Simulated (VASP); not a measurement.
The input files of a VASP run:

File POSCAR:
```
CaO
1
    0.0000000000     2.4050000000     2.4050000000
    2.4050000000     0.0000000000     2.4050000000
    2.4050000000     2.4050000000     0.0000000000
Ca O
1 2
Direct
  0.0000000000   0.0000000000   0.0000000000
  0.5000000000   0.5000000000   0.5000000000
  0.5500000000   0.5500000000   0.5500000000
```

INCAR:
```
SYSTEM = CaO
PREC = Accurate
ENCUT = 520
EDIFF = 1E-6
NELM = 40
ALGO = Normal
LREAL = .FALSE.
LASPH = .TRUE.
ISMEAR = 0
SIGMA = 0.05
GGA = PE
LWAVE = .FALSE.
LCHARG = .FALSE.
ISIF = 2
```

KPOINTS:
```
Automatic mesh
0
Gamma
7 7 7
0 0 0
```

POTCAR, in this order: Ca_sv O (PBE.64 set). Program: vasp_std.

What VASP printed:

File standard output:
```
 POSCAR found type information on POSCAR CaO
 POSCAR found :  2 types and       3 ions
 Reading from existing POTCAR
 Reading from existing POTCAR
 LDA part: xc-table for (Slater+PW92), standard interpolation

 -----------------------------------------------------------------------------
|                                                                             |
|           W    W    AA    RRRRR   N    N  II  N    N   GGGG   !!!           |
|           W    W   A  A   R    R  NN   N  II  NN   N  G    G  !!!           |
|           W    W  A    A  R    R  N N  N  II  N N  N  G       !!!           |
|           W WW W  AAAAAA  RRRRR   N  N N  II  N  N N  G  GGG   !            |
|           WW  WW  A    A  R   R   N   NN  II  N   NN  G    G                |
|           W    W  A    A  R    R  N    N  II  N    N   GGGG   !!!           |
|                                                                             |
|     The distance between some ions is very small. Please check the          |
|     nearest-neighbor list in the OUTCAR file.                               |
|     I HOPE YOU KNOW WHAT YOU ARE DOING!                                     |
|                                                                             |
 -----------------------------------------------------------------------------

 POSCAR, INCAR and KPOINTS ok, starting setup
 WAVECAR not read
 entering main loop
       N       E                     dE             d eps       ncg     rms          rms(c)
DAV:   1     0.561204655909E+03    0.56120E+03   -0.14716E+04  1320   0.157E+03
DAV:   2     0.333411283049E+03   -0.22779E+03   -0.22579E+03  1509   0.479E+02
DAV:   3     0.322780728289E+03   -0.10631E+02   -0.10510E+02  1790   0.977E+01
DAV:   4     0.322473152619E+03   -0.30758E+00   -0.30549E+00  1743   0.161E+01
DAV:   5     0.322463679444E+03   -0.94732E-02   -0.94678E-02  1859   0.211E+00    0.405E+01
DAV:   6     0.333821799030E+03    0.11358E+02   -0.17360E+01  1544   0.465E+01    0.189E+01
DAV:   7     0.336382717418E+03    0.25609E+01   -0.56850E+00  1418   0.293E+01    0.357E+00
DAV:   8     0.336499787034E+03    0.11707E+00   -0.63097E-01  1712   0.713E+00    0.853E-01
DAV:   9     0.336499056403E+03   -0.73063E-03   -0.33794E-02  1474   0.223E+00    0.345E-01
DAV:  10     0.336498284994E+03   -0.77141E-03   -0.27672E-03  1864   0.531E-01    0.926E-02
DAV:  11     0.336498179650E+03   -0.10534E-03   -0.26154E-04  1579   0.184E-01    0.216E-02
DAV:  12     0.336498169377E+03   -0.10273E-04   -0.37662E-05  1794   0.612E-02    0.906E-03
DAV:  13     0.336498169732E+03    0.35523E-06   -0.64215E-06  1740   0.252E-02
   1 F= 0.33649817E+03 E0= 0.33649853E+03  d E =-.721963E-03
```

File OUTCAR:
```
------------------------ aborting loop because EDIFF is reached ----------------------------------------
  FORCE on cell =-STRESS in cart. coord.  units (eV):
  Direction    XX          YY          ZZ          XY          YZ          ZX
  --------------------------------------------------------------------------------------
  Total      332.2457639    332.2457639    332.2457639    319.8910156    319.8910156    319.8910156
  in kB    19133.5165794  19133.5165794  19133.5165794  18422.0258482  18422.0258482  18422.0258482
  external PRESSURE =   19133.5165794 kB  Pullay stress =       0.0000000 kB
  volume of cell :       27.82
      direct lattice vectors                 reciprocal lattice vectors
     0.000000000  2.405000000  2.405000000    -0.207900208  0.207900208  0.207900208
     2.405000000  0.000000000  2.405000000     0.207900208 -0.207900208  0.207900208
     2.405000000  2.405000000  0.000000000     0.207900208  0.207900208 -0.207900208
  FREE ENERGIE OF THE ION-ELECTRON SYSTEM (eV)
  ---------------------------------------------------
  free  energy   TOTEN  =       336.4981697325 eV

  energy  without entropy=      336.4988916957  energy(sigma->0) =      336.49853071
```
(Selected blocks of OUTCAR.)

Question: Read the log: what went wrong, and how is it fixed?

Answer: The cause: one atom is typed twice, on or next to the same site. The run ends without an error. To mend it, correct POSCAR.
File POSCAR:
```
CaO
1
    0.0000000000     2.4050000000     2.4050000000
    2.4050000000     0.0000000000     2.4050000000
    2.4050000000     2.4050000000     0.0000000000
Ca O
1 1
Direct
  0.0000000000   0.0000000000   0.0000000000
  0.5000000000   0.5000000000   0.5000000000
```
The mended run (PBE GGA, plane waves, VASP's PBE PAW potentials (set 64)) converges, and its OSZICAR ends with
```
   1 F= -.12802037E+02 E0= -.12802037E+02  d E =-.352776E-18
```
